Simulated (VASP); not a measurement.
These are LDA (Ceperley-Alder, Perdew-Zunger), VASP's LDA PAW potentials (set 64) (plane waves; VASP) values and carry that method's errors.

VASP input:

### KPOINTS
```
k-points along high-symmetry lines
10
Line-mode
Reciprocal
  0.000000   0.000000   0.000000 ! GAMMA
  0.000000   0.500000   0.000000 ! X

  0.000000   0.500000   0.000000 ! X
  0.500000   0.500000   0.000000 ! M

  0.500000   0.500000   0.000000 ! M
  0.000000   0.000000   0.000000 ! GAMMA

  0.000000   0.000000   0.000000 ! GAMMA
  0.000000   0.000000   0.500000 ! Z

  0.000000   0.000000   0.500000 ! Z
  0.000000   0.500000   0.500000 ! R

  0.000000   0.500000   0.500000 ! R
  0.500000   0.500000   0.500000 ! A

  0.500000   0.500000   0.500000 ! A
  0.000000   0.000000   0.500000 ! Z

  0.000000   0.500000   0.000000 ! X
  0.000000   0.500000   0.500000 ! R

  0.500000   0.500000   0.000000 ! M
  0.500000   0.500000   0.500000 ! A
```

### INCAR
```
! general
SYSTEM   =  ZnF2
PREC     =  Accurate
ENCUT    =  520
LREAL    =  .FALSE.
LASPH    =  .TRUE.
ICHARG   =  11

! electronic loop
EDIFF    =  1E-7
NELM     =  100
ALGO     =  Normal
LMAXMIX  =  4

! smearing
ISMEAR   =  0
SIGMA    =  0.05

! output
LWAVE    =  .FALSE.
LCHARG   =  .FALSE.
LORBIT   =  11
```

**POSCAR**
```
ZnF2
1.0
  4.6396842749   0.0000000000   0.0000000000
  0.0000000000   4.6396842749   0.0000000000
  0.0000000000   0.0000000000   3.0938285647
Zn F
2 4
Cartesian
  4.6396842749   4.6396842749   0.0000000000
  2.3198421374   2.3198421374   1.5469142823
  1.4068621032   1.4068621032   0.0000000000
  3.7267042407   0.9129800342   1.5469142823
  0.9129800342   3.7267042407   1.5469142823
  3.2328221717   3.2328221717   3.0938285647
```

POTCAR, in this order: Zn F (LDA.64 set). Program: vasp_std. Read from the step before: CHGCAR.

What VASP printed:

### OUTCAR
```
 ion  position               nearest neighbor table
   1  0.000  0.000  0.000-   3 1.99   6 1.99   5 2.01   4 2.01   4 2.01   5 2.01
   2  0.500  0.500  0.500-   4 1.99   5 1.99   3 2.01   6 2.01   3 2.01   6 2.01
   3  0.303  0.303  0.000-   1 1.99   2 2.01   2 2.01
   4  0.803  0.197  0.500-   2 1.99   1 2.01   1 2.01
   5  0.197  0.803  0.500-   2 1.99   1 2.01   1 2.01
   6  0.697  0.697  0.000-   1 1.99   2 2.01   2 2.01
  LATTYP: Found a simple tetragonal cell.
 ALAT       =     4.6396842749
 C/A-ratio  =     0.6668187707
 Subroutine PRICEL returns:
 Original cell was already a primitive cell.
 Subroutine GETGRP returns: Found 16 space group operations
The static configuration has the point symmetry D_2h.
 The point group associated with its full space group is D_4h.
The dynamic configuration has the point symmetry D_2h.
 Subroutine INISYM returns: Found 16 space group operations
   k-points           NKPTS =     90   k-points in BZ     NKDIM =     90   number of bands    NBANDS=     31
   number of dos      NEDOS =    301   number of ions     NIONS =      6
   total plane-waves  NPLWV =  31104
   dimension x,y,z NGX =    36 NGY =   36 NGZ =   24
   dimension x,y,z NGXF=    72 NGYF=   72 NGZF=   48
   ions per type =               2   4
   PREC   = accura    normal or accurate (medium, high low for compatibility)
   ISTART =      0    job   : 0-new  1-cont  2-samecut
...
```

### OSZICAR
```
       N       E                     dE             d eps       ncg     rms          rms(c)
DAV:   1     0.585736387164E+03    0.58574E+03   -0.27682E+04  5620   0.234E+03
DAV:   2     0.372085341046E+02   -0.54853E+03   -0.52761E+03  6211   0.548E+02
DAV:   3    -0.255096046552E+02   -0.62718E+02   -0.61954E+02  6588   0.189E+02
DAV:   4    -0.268834817254E+02   -0.13739E+01   -0.13726E+01  6252   0.307E+01
DAV:   5    -0.268960008932E+02   -0.12519E-01   -0.12517E-01  6512   0.275E+00
DAV:   6    -0.268961978691E+02   -0.19698E-03   -0.19697E-03  6371   0.305E-01
DAV:   7    -0.268962022299E+02   -0.43608E-05   -0.43606E-05  6470   0.393E-02
DAV:   8    -0.268962023488E+02   -0.11888E-06   -0.11889E-06  6075   0.576E-03
DAV:   9    -0.268962023523E+02   -0.35825E-08   -0.35257E-08  4591   0.910E-04
   1 F= -.26896202E+02 E0= -.26896202E+02  d E =-.874996E-17
```

**OUTCAR**
```
 val. band max:       -1.0781698768   @ k =   0.0000   0.0000   0.0000

 cond. band min:       2.3109207278   @ k =   0.0000   0.0000   0.0000



 k-point     1 :       0.0000    0.0000    0.0000
  band No.  band energies     occupation
      1     -22.9447      2.00000
      2     -22.0251      2.00000
      3     -22.0251      2.00000
      4     -21.9879      2.00000
      5      -7.8297      2.00000
      6      -6.8313      2.00000
      7      -6.0060      2.00000
      8      -5.9806      2.00000
      9      -5.9806      2.00000
     10      -4.8174      2.00000
     11      -4.8174      2.00000
     12      -4.6623      2.00000
     13      -4.3148      2.00000
     14      -4.2320      2.00000
     15      -4.1934      2.00000
     16      -4.1934      2.00000
     17      -4.1441      2.00000
     18      -3.6689      2.00000
     19      -3.3590      2.00000
     20      -2.8163      2.00000
     21      -2.8046      2.00000
     22      -2.8046      2.00000
     23      -2.4212      2.00000
     24      -1.4629      2.00000
     25      -1.4629      2.00000
     26      -1.0782      2.00000
     27       2.3109      0.00000
     28       8.2991      0.00000
     29       8.2991      0.00000
     30       8.3421      0.00000
     31      12.1020      0.00000

 k-point     2 :       0.0000    0.0556    0.0000
  band No.  band energies     occupation
      1     -22.9388      2.00000
      2     -22.0473      2.00000
      3     -22.0236      2.00000
      4     -21.9732      2.00000
      5      -7.8132      2.00000
      6      -6.8263      2.00000
      7      -5.9962      2.00000
      8      -5.9800      2.00000
      9      -5.9792      2.00000
     10      -4.8575      2.00000
     11      -4.8538      2.00000
     12      -4.6732      2.00000
     13      -4.2998      2.00000
     14      -4.2301      2.00000
     15      -4.2060      2.00000
     16      -4.1726      2.00000
     17      -4.1204      2.00000
     18      -3.6645      2.00000
...
```

The density is held fixed in this step, so its total energy and stress have no physical meaning.

The compound is ZnF2 in the rutile structure. It was relaxed first.
